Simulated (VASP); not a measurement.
Output of a VASP run:

OSZICAR:
```
       N       E                     dE             d eps       ncg     rms          rms(c)
DAV:   1     0.686772215544E+03    0.68677E+03   -0.33023E+04  3074   0.304E+03
DAV:   2     0.852015821341E+02   -0.60157E+03   -0.58589E+03  2580   0.818E+02
DAV:   3    -0.332431102787E+02   -0.11844E+03   -0.11619E+03  2842   0.210E+02
DAV:   4    -0.411943799918E+02   -0.79513E+01   -0.79138E+01  3130   0.601E+01
DAV:   5    -0.413872605466E+02   -0.19288E+00   -0.19266E+00  3128   0.100E+01    0.117E+01
DAV:   6    -0.400820991674E+02    0.13052E+01   -0.36388E+00  3460   0.384E+01    0.790E+00
DAV:   7    -0.399926002148E+02    0.89499E-01   -0.27010E+00  3074   0.928E+00    0.340E+00
DAV:   8    -0.399648799375E+02    0.27720E-01   -0.10229E-01  3162   0.214E+00    0.141E+00
DAV:   9    -0.399576426030E+02    0.72373E-02   -0.32336E-02  3365   0.125E+00    0.189E-01
DAV:  10    -0.399575894647E+02    0.53138E-04   -0.29208E-03  3087   0.602E-01    0.109E-01
DAV:  11    -0.399576153307E+02   -0.25866E-04   -0.40883E-04  3237   0.190E-01    0.624E-02
DAV:  12    -0.399576205913E+02   -0.52606E-05   -0.66289E-05  3057   0.127E-01    0.135E-02
DAV:  13    -0.399576211664E+02   -0.57507E-06   -0.11009E-05  2877   0.317E-02    0.529E-03
DAV:  14    -0.399576210141E+02    0.15227E-06   -0.13930E-06  1627   0.958E-03
   1 F= -.39957621E+02 E0= -.39957621E+02  d E =-.399576E+02
       N       E                     dE             d eps       ncg     rms          rms(c)
DAV:   1    -0.399624983151E+02   -0.48771E-02   -0.72095E-02  3224   0.373E+00    0.472E-01
DAV:   2    -0.399588468710E+02    0.36514E-02   -0.15235E-02  3042   0.216E+00    0.208E-01
DAV:   3    -0.399580769226E+02    0.76995E-03   -0.10842E-03  3228   0.406E-01    0.964E-02
DAV:   4    -0.399578472692E+02    0.22965E-03   -0.31402E-04  3526   0.131E-01    0.265E-02
DAV:   5    -0.399578428706E+02    0.43986E-05   -0.42390E-05  2972   0.687E-02    0.169E-02
DAV:   6    -0.399578410758E+02    0.17948E-05   -0.11945E-05  3041   0.255E-02    0.456E-03
DAV:   7    -0.399578410628E+02    0.13000E-07   -0.58737E-07  1522   0.120E-02
   2 F= -.39957841E+02 E0= -.39957841E+02  d E =-.220049E-03
```

### OUTCAR
```
------------------------ aborting loop because EDIFF is reached ----------------------------------------
  FORCE on cell =-STRESS in cart. coord.  units (eV):
  Direction    XX          YY          ZZ          XY          YZ          ZX
  --------------------------------------------------------------------------------------
  Total       -0.1310600     -0.1310600     -0.0020923      0.0000000      0.0000000      0.0000000
  in kB       -1.3649743     -1.3649743     -0.0217915      0.0000000      0.0000000      0.0000000
  external PRESSURE =      -0.9172467 kB  Pullay stress =       0.0000000 kB
  volume of cell :      153.84
      direct lattice vectors                 reciprocal lattice vectors
    -2.691329579  2.691329579  5.309607416     0.000000000  0.185781780  0.094168921
     2.691329579 -2.691329579  5.309607416     0.185781780  0.000000000  0.094168921
     2.691329579  2.691329579 -5.309607416     0.185781780  0.185781780  0.000000000
  FREE ENERGIE OF THE ION-ELECTRON SYSTEM (eV)
  ---------------------------------------------------
  free  energy   TOTEN  =       -39.9578410628 eV

  energy  without entropy=      -39.9578410628  energy(sigma->0) =      -39.95784106

 reached required accuracy - stopping structural energy minimisation
```
(Selected blocks of OUTCAR.)

### POSCAR
```
ZnGeP2
1
   -2.6903035465     2.6903035465     5.3002762236
    2.6903035465    -2.6903035465     5.3002762236
    2.6903035465     2.6903035465    -5.3002762236
Zn Ge P
2 2 4
Direct
  0.0000000000   0.0000000000   0.0000000000
  0.7500000000   0.2500000000   0.5000000000
  0.5000000000   0.5000000000   0.0000000000
  0.2500000000   0.7500000000   0.5000000000
  0.8750000000   0.8741519604   0.4991519604
  0.1258480396   0.6250000000   0.0008480396
  0.3750000000   0.3758480396   0.5008480396
  0.6241519604   0.1250000000   0.9991519604
```

### Question
Reconstruct the remaining input files.

### Answer
This is not unique; one that fits is the input of the run itself, LDA (Ceperley-Alder, Perdew-Zunger), plane waves, VASP's LDA PAW potentials (set 64).

File KPOINTS:
```
Automatic mesh
0
Gamma
6 6 6
0 0 0
```

### INCAR
```
# general
SYSTEM   =  ZnGeP2
PREC     =  Accurate
ENCUT    =  500
LREAL    =  F
LASPH    =  T

# electronic loop
EDIFF    =  1E-6
NELM     =  100
ALGO     =  Normal
LMAXMIX  =  4

# smearing
ISMEAR   =  0
SIGMA    =  0.05

# ions
IBRION   =  2
NSW      =  40
ISIF     =  3
EDIFFG   =  -0.02

# output
LWAVE    =  F
LCHARG   =  F
```

POTCAR, in this order: Zn Ge_d P (LDA.64 set). Program: vasp_std.

The compound is ZnGeP2 in the chalcopyrite structure. This run relaxes it. Symmetry was kept, so distortions that lower it aren't found.
